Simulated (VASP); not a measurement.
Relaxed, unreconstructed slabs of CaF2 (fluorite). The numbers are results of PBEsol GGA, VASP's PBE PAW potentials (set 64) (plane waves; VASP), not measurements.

Slab and bulk use different k-meshes, so the surface energy is good to a few per cent at best.

Problem. Order the faces (110) [18 atoms], (111) [9 atoms] by surface energy, lowest first.

Solution. (111) [9 atoms] (0.42 J/m²), (110) [18 atoms] (0.65 J/m²)

Runs of the series that failed, ran out of time, didn't relax or are held back are left out, and each face is given by its thickest slab.

The cell is a thin slab with vacuum, built from CaF2 (fluorite).
